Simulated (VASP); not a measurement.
# Input and output of a VASP PBE single-point calculation on LiTlTe2 (I-III-VI2 ordering on zincblende lattice)

INCAR

```
ISIF = 2
NBANDS = 22
SIGMA = 0.02
IBRION = -1
ENCUT = 520
ISMEAR = -1
LREAL = .FALSE.
GGA = PE
EDIFF = 1E-7
LCHARG = .FALSE.
NSW = 0
NELM = 120
PREC = Accurate
LWAVE = .FALSE.
LASPH = .TRUE.
```

KPOINTS

```
KPOINTS created by Atomic Simulation Environment
0
Gamma
6 6 6
0 0 0
```

KPOINTS_OPT

```
special points
9
Reciprocal
0.0000000000 0.0000000000 0.0000000000 1
-0.5000000000 -0.5000000000 -0.5000000000 1
-0.5000000000 -0.1880970784 -0.8119029216 1
-0.1880970784 0.1880970784 -0.5000000000 1
0.0000000000 0.0000000000 -0.5000000000 1
0.0000000000 0.3440485392 -0.3440485392 1
-0.3440485392 0.0000000000 -0.6559514608 1
-0.5000000000 0.0000000000 -0.5000000000 1
-0.1129560000 -0.1129560000 -0.1129560000 1
```

POSCAR

```
Li Tl Te
 1.0000000000000000
     2.3054276642562841    1.3310392825722128    7.4238636302196994
    -2.3054276642562841    1.3310392825722128    7.4238636302196994
     0.0000000000000000   -2.6620785650945153    7.4238636302286487
 Li  Tl  Te
   1   1   2
Cartesian
  2.3054276642562841  1.3310392825728268  7.6978151448053707
  0.0000000000000001  0.0000000000244362 10.9040075981644247
  0.0000000000000001  0.0000000000182565  8.1465641554814301
  0.0000000000000001  0.0000000000440374 19.6507607904375625
```

VASP ran with the recommended PBE PAW datasets (28 valence electrons in the cell).

Command

```
mpirun -np 1 vasp_std
```

OSZICAR

```
N       E                     dE             d eps       ncg     rms          rms(c)
DAV:   1     0.128953646287E+03    0.12895E+03   -0.11266E+04  1408   0.108E+03
DAV:   2    -0.372127450948E+01   -0.13267E+03   -0.12884E+03  1704   0.212E+02
DAV:   3    -0.120243658346E+02   -0.83031E+01   -0.82442E+01  2296   0.438E+01
DAV:   4    -0.125955391011E+02   -0.57117E+00   -0.56816E+00  2092   0.963E+00
DAV:   5    -0.126086888323E+02   -0.13150E-01   -0.13148E-01  1950   0.136E+00    0.648E+00
DAV:   6    -0.121527328336E+02    0.45596E+00   -0.80843E-01  1714   0.651E+00    0.463E+00
DAV:   7    -0.120553615912E+02    0.97371E-01   -0.73725E-01  1800   0.499E+00    0.152E+00
DAV:   8    -0.120533815375E+02    0.19801E-02   -0.13304E-01  1588   0.217E+00    0.712E-01
DAV:   9    -0.120539261621E+02   -0.54462E-03   -0.83482E-03  1900   0.455E-01    0.477E-01
DAV:  10    -0.120543133241E+02   -0.38716E-03   -0.10820E-03  1806   0.188E-01    0.227E-01
DAV:  11    -0.120546139224E+02   -0.30060E-03   -0.87128E-04  1600   0.148E-01    0.765E-02
DAV:  12    -0.120546018190E+02    0.12103E-04   -0.64408E-05  1826   0.402E-02    0.263E-02
DAV:  13    -0.120546352218E+02   -0.33403E-04   -0.41583E-05  1564   0.310E-02    0.994E-03
DAV:  14    -0.120546414936E+02   -0.62718E-05   -0.91725E-06  1666   0.132E-02    0.114E-02
DAV:  15    -0.120546418414E+02   -0.34779E-06   -0.68766E-07  1794   0.368E-03    0.502E-03
DAV:  16    -0.120546421454E+02   -0.30408E-06   -0.43200E-07  1378   0.296E-03    0.103E-03
DAV:  17    -0.120546421735E+02   -0.28033E-07   -0.51117E-08  1454   0.113E-03
   1 F= -.12054642E+02 E0= -.12054429E+02  d E =-.426529E-03
       N       E                     dE             ncg
DAV:   1     0.137417596255E+04   -0.56359E+04      396
DAV:   2     0.135214965515E+03   -0.12390E+04      474
DAV:   3     0.617992769609E+02   -0.73416E+02      630
DAV:   4     0.566183965286E+02   -0.51809E+01      592
DAV:   5     0.564622817437E+02   -0.15611E+00      546
DAV:   6     0.564599771406E+02   -0.23046E-02      498
DAV:   7     0.564598811341E+02   -0.96006E-04      564
DAV:   8     0.564598797906E+02   -0.13435E-05      532
DAV:   9     0.564598797635E+02   -0.27089E-07      356
```

From OUTCAR

```
k-points           NKPTS =     32   k-points in BZ     NKDIM =     32   number of bands    NBANDS=     22

   NELECT =      28.0000    total number of electrons

   dimension x,y,z NGX =    60 NGY =   60 NGZ =   60
   dimension x,y,z NGXF=   120 NGYF=  120 NGZF=  120

  energy-cutoff  :      520.00
  volume of cell :      136.69
      direct lattice vectors                 reciprocal lattice vectors
     2.305427664  1.331039283  7.423863630     0.216879500  0.125215438  0.044900250
    -2.305427664  1.331039283  7.423863630    -0.216879500  0.125215438  0.044900250
     0.000000000 -2.662078565  7.423863630     0.000000000 -0.250430876  0.044900250

 k-points in reciprocal lattice and weights: KPOINTS created by Atomic Simulation Env
   0.00000000  0.00000000  0.00000000       0.005
   0.16666667  0.00000000 -0.00000000       0.028
   0.33333333  0.00000000 -0.00000000       0.028
   0.50000000  0.00000000 -0.00000000       0.014
   0.16666667  0.16666667 -0.00000000       0.028
   0.33333333  0.16666667 -0.00000000       0.056
   0.50000000  0.16666667 -0.00000000       0.056
  -0.33333333  0.16666667  0.00000000       0.056
   ...

 E-fermi :   2.9664

 k-point     1 :       0.0000    0.0000    0.0000
  band No.  band energies     occupation
      1     -42.1661      2.00000
      2      -8.7064      2.00000
      3      -8.4089      2.00000
      4      -8.4089      2.00000
      5      -8.3786      2.00000
      6      -8.3093      2.00000
      7      -8.3093      2.00000
      8      -6.6516      2.00000
      9      -2.4948      2.00000
     10       1.8885      2.00000
     11       1.8885      2.00000
     12       2.3413      2.00000
     13       2.6405      2.00000
     14       2.9574      1.21979
     15       2.9574      1.21979
     16       6.6715      0.00000
     17       6.6715      0.00000
     18       6.7268      0.00000
     19       7.7421      0.00000
     20       8.7495      0.00000
     21       8.7495      0.00000
     22       9.6030      0.00000

 k-point     2 :       0.1667    0.0000   -0.0000
  band No.  band energies     occupation
      1     -42.1661      2.00000
      2      -8.7250      2.00000
      3      -8.6132      2.00000
      4      -8.4006      2.00000
      5      -8.3161      2.00000
      6      -8.3055      2.00000
      7      -7.9885      2.00000
      8      -6.6193      2.00000
      9      -2.5186      2.00000
     10       0.7144      2.00000
     11       1.6805      2.00000
     12       2.1483      2.00000
     13       2.3398      2.00000
     14       2.7133      1.99999
     15       3.6784      0.00000
     16       6.2676      0.00000
     17       7.1298      0.00000
     18       7.4150      0.00000
     19       7.9564      0.00000
     20       8.8900      0.00000
     21       9.3185      0.00000
     22      10.3315      0.00000

 k-point     3 :       0.3333    0.0000   -0.0000
  band No.  band energies     occupation
      1     -42.1660      2.00000
      2      -8.8144      2.00000
      3      -8.6415      2.00000
      4      -8.3889      2.00000
      5      -8.3254      2.00000
      6      -8.2926      2.00000
      7      -7.4488      2.00000
      8      -6.5911      2.00000
      9      -2.7998      2.00000
     10       0.0977      2.00000
     11       1.3161      2.00000
     12       1.3202      2.00000
     13       1.5439      2.00000
     14       2.3310      2.00000
     15       4.3187      0.00000
     16       6.2871      0.00000
     17       7.6235      0.00000
     18       7.8615      0.00000
     19       8.1600      0.00000
     20       9.4498      0.00000
     21      10.0080      0.00000
     22      10.2128      0.00000

 k-point     4 :       0.5000    0.0000   -0.0000
  band No.  band energies     occupation
      1     -42.1660      2.00000
      2      -8.8546      2.00000
      3      -8.6366      2.00000
      4      -8.3854      2.00000
      5      -8.3302      2.00000
      6      -8.2835      2.00000
      7      -7.0850      2.00000
      8      -6.6562      2.00000
      9      -3.0829      2.00000
     10       0.2568      2.00000
     11       0.9345      2.00000
     12       0.9854      2.00000
     13       1.1531      2.00000
     14       2.1724      2.00000
     15       4.4566      0.00000
     16       6.3914      0.00000
     17       7.3817      0.00000
     18       8.1283      0.00000
     19       8.2595      0.00000
     20       9.1700      0.00000
     21       9.6704      0.00000
     22      10.6839      0.00000

 k-point     5 :       0.1667    0.1667   -0.0000
  band No.  band energies     occupation
      1     -42.1661      2.00000
      2      -8.7274      2.00000
      3      -8.6102      2.00000
      4      -8.4006      2.00000
      5      -8.3159      2.00000
      6      -8.3054      2.00000
      7      -7.9827      2.00000
      8      -6.6340      2.00000
      9      -2.4975      2.00000
     10       0.7440      2.00000
     11       1.6210      2.00000
     12       1.9870      2.00000
     13       2.5430      2.00000
     14       2.8211      1.99860
     15       3.4941      0.00000
     16       6.5194      0.00000
     17       7.0044      0.00000
     18       7.1957      0.00000
     19       8.0457      0.00000
     20       8.9035      0.00000
     21       9.3764      0.00000
     22       9.9559      0.00000

 k-point     6 :       0.3333    0.1667   -0.0000
  band No.  band energies     occupation
      1     -42.1661      2.00000
      2      -8.7915      2.00000
      3      -8.6406      2.00000
      4      -8.3934      2.00000
      5      -8.3186      2.00000
      6      -8.3008      2.00000
      7      -7.5848      2.00000
      8      -6.6049      2.00000
      9      -2.6872      2.00000
     10       0.3006      2.00000
     11       0.9835      2.00000
     12       1.5840      2.00000
     13       1.9771      2.00000
     14       2.4395      2.00000
     15       4.1929      0.00000
     16       6.4800      0.00000
     17       7.0344      0.00000
     18       7.9446      0.00000
     19       8.3139      0.00000
     20       9.0013      0.00000
     21       9.4889      0.00000
     22      10.2888      0.00000

 k-point     7 :       0.5000    0.1667   -0.0000
  band No.  band energies     occupation
      1     -42.1660      2.00000
      2      -8.8497      2.00000
      3      -8.6372      2.00000
      4      -8.3907      2.00000
      5      -8.3212      2.00000
      6      -8.2923      2.00000
      7      -7.1087      2.00000
      8      -6.6284      2.00000
      9      -3.0655      2.00000
     10       0.2019      2.00000
     11       0.6119      2.00000
     12       1.2009      2.00000
     13       1.3624      2.00000
     14       2.0282      2.00000
     15       4.6143      0.00000
     16       6.5601      0.00000
     17       7.1187      0.00000
     18       8.0265      0.00000
     19       8.4684      0.00000
     20       9.5222      0.00000
     21       9.9364      0.00000
     22      10.2138      0.00000

 k-point     8 :      -0.3333    0.1667    0.0000
  band No.  band energies     occupation
      1     -42.1660      2.00000
      2      -8.8489      2.00000
      3      -8.6390      2.00000
      4      -8.3907      2.00000
      5      -8.3212      2.00000
      6      -8.2924      2.00000
      7      -7.1297      2.00000
      8      -6.5973      2.00000
      9      -3.0744      2.00000
     10       0.1504      2.00000
     11       0.7013      2.00000
     12       1.0319      2.00000
     13       1.3673      2.00000
     14       2.1816      2.00000
     15       4.5442      0.00000
     16       6.7409      0.00000
     17       7.2253      0.00000
     18       8.0800      0.00000
     19       8.4441      0.00000
     20       9.3013      0.00000
     21       9.5870      0.00000
     22      10.2120      0.00000

 k-point     9 :      -0.1667    0.1667    0.0000
  band No.  band energies     occupation
      1     -42.1661      2.00000
      2      -8.7886      2.00000
      3      -8.6454      2.00000
      4      -8.3934      2.00000
      5      -8.3186      2.00000
      6      -8.3009      2.00000
      7      -7.6018      2.00000
      8      -6.5690      2.00000
      9      -2.7169      2.00000
     10       0.2270      2.00000
     11       1.0615      2.00000
     12       1.5891      2.00000
     13       1.8458      2.00000
     14       2.5915      2.00000
     15       4.1709      0.00000
     16       6.5902      0.00000
     17       7.2283      0.00000
     18       7.8109      0.00000
     19       8.3226      0.00000
     20       8.8450      0.00000
     21       9.9115      0.00000
     22      10.2182      0.00000

 ...

  Total        0.6020332      0.6020332      0.8138135      0.0000000      0.0000000      0.0000000
  in kB        7.0567938      7.0567938      9.5391982      0.0000000      0.0000000      0.0000000
  external PRESSURE =       7.8842619 kB  Pullay stress =       0.0000000 kB

 POSITION                                       TOTAL-FORCE (eV/Angst)
 -----------------------------------------------------------------------------------
      0.00000      0.00000      0.27395         0.000000      0.000000      0.003951
      0.00000      0.00000     10.90401         0.000000      0.000000      0.059125
      0.00000      0.00000      8.14656         0.000000     -0.000000     -0.223533
      0.00000      0.00000     19.65076         0.000000      0.000000      0.160457
 -----------------------------------------------------------------------------------
    total drift:                                0.000000      0.000000     -0.000121

  FREE ENERGIE OF THE ION-ELECTRON SYSTEM (eV)
  ---------------------------------------------------
  free  energy   TOTEN  =       -12.0546421735 eV

  energy  without entropy=      -12.0542156447  energy(sigma->0) =      -12.05442891
```

```yaml
gap_between_bands_v_and_c: "-0.02 eV (bands overlap: a metal)"
least_direct_gap: 0.00 eV
pressure: 0.8 GPa
largest_force: 0.22 eV/Å
```

Band v is the last that the valence electrons fill when counted band by band, and c is the next.

The run took about 5.4 min on one core of a shared host (Intel Xeon Platinum 8488C) and held 0.53 GiB at most.
